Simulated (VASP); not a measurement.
## YSb in VASP 6.6.1, single-point calculation

INCAR

```
NBANDS = 15
LREAL = .FALSE.
LDAUJ = 0 0
LWAVE = .FALSE.
NELM = 120
LDAUU = 2.0 0
LDAUTYPE = 2
LDAUL = 2 -1
LCHARG = .FALSE.
PREC = Accurate
LASPH = .TRUE.
LMAXMIX = 4
SIGMA = 0.02
NSW = 0
ISIF = 2
METAGGA = MS2
ENCUT = 350
EDIFF = 1E-7
LDAU = .TRUE.
IBRION = -1
ISMEAR = -1
```

KPOINTS

```
KPOINTS created by Atomic Simulation Environment
0
Gamma
6 6 6
0 0 0
```

POSCAR

```
Y  Sb
 1.0000000000000000
     0.0790763205000000    3.4682596704000002    3.4682596704000002
     3.4682596704000002    0.0790763205000000    3.4682596704000002
     3.5473359909000002    3.5473359909000002    0.0000000000000000
 Y   Sb
   1   1
Cartesian
 -0.0000000000000000 -0.0000000000000000  0.0349567355184107
  1.7736679954500001  1.7736679954500001  1.6991730996815892
```

The recommended PBE PAW datasets give the neutral cell 16 valence electrons.

Command

```
mpirun -np 1 vasp_std
```

Task: How does this run end, and what does it give?

Result: It converged. Results: gap between bands v and c on the k mesh 1.54 eV; least direct gap on the k mesh 1.54 eV; pressure 1.2 GPa; largest force 0.03 eV/Å. Band v is the last that the valence electrons fill when counted band by band, and c is the next.

OSZICAR

```
N       E                     dE             d eps       ncg     rms          rms(c)
DAV:   1     0.224533691989E+02    0.22453E+02   -0.50780E+03  1468   0.610E+02
DAV:   2    -0.247371364064E+02   -0.47191E+02   -0.43428E+02  1850   0.145E+02
DAV:   3    -0.280001128443E+02   -0.32630E+01   -0.31447E+01  2112   0.292E+01
DAV:   4    -0.280830651812E+02   -0.82952E-01   -0.82906E-01  1800   0.400E+00
DAV:   5    -0.280864951761E+02   -0.34300E-02   -0.34288E-02  2196   0.578E-01    0.535E+01
DAV:   6    -0.720569429587E+01    0.20881E+02   -0.17646E+02  1702   0.500E+01    0.222E+01
DAV:   7    -0.129317137573E+02   -0.57260E+01   -0.13043E+01  1730   0.175E+01    0.190E+01
DAV:   8    -0.866444411193E+01    0.42673E+01   -0.28280E+00  2230   0.877E+00    0.802E+00
DAV:   9    -0.748181163533E+01    0.11826E+01   -0.13303E+00  2557   0.694E+00    0.757E+00
DAV:  10    -0.748861226269E+01   -0.68006E-02   -0.31430E-01  2445   0.290E+00    0.709E+00
...
DAV:  22    -0.747316218375E+01    0.43171E-06   -0.23052E-05  2377   0.319E-02    0.348E-02
DAV:  23    -0.747316111696E+01    0.10668E-05   -0.20459E-06  1860   0.901E-03    0.134E-02
DAV:  24    -0.747316068201E+01    0.43495E-06   -0.21747E-07  1905   0.306E-03    0.924E-03
DAV:  25    -0.747316218207E+01   -0.15001E-05   -0.12586E-06  2339   0.693E-03    0.565E-03
DAV:  26    -0.747316293056E+01   -0.74850E-06   -0.25686E-07  1823   0.365E-03    0.351E-03
DAV:  27    -0.747316325639E+01   -0.32583E-06   -0.52304E-08  1180   0.154E-03    0.169E-03
DAV:  28    -0.747316346276E+01   -0.20637E-06   -0.68986E-08  1209   0.150E-03    0.823E-04
DAV:  29    -0.747316359066E+01   -0.12789E-06   -0.19340E-08   802   0.924E-04    0.271E-04
DAV:  30    -0.747316360708E+01   -0.16427E-07   -0.80929E-09   732   0.510E-04
   1 F= -.74731636E+01 E0= -.74731636E+01  d E =-.210244E-11
```

On sound settings PBE gives a gap of 1.30 eV on its mesh and a pressure of 0.2 GPa for the intended cell.

Time and hardware: the VASP run behind this (2 atoms in its input) took 4.5 min (wall time) on one MPI rank of Intel Xeon Platinum 8488C. The host was shared with other jobs, which can slow a run.
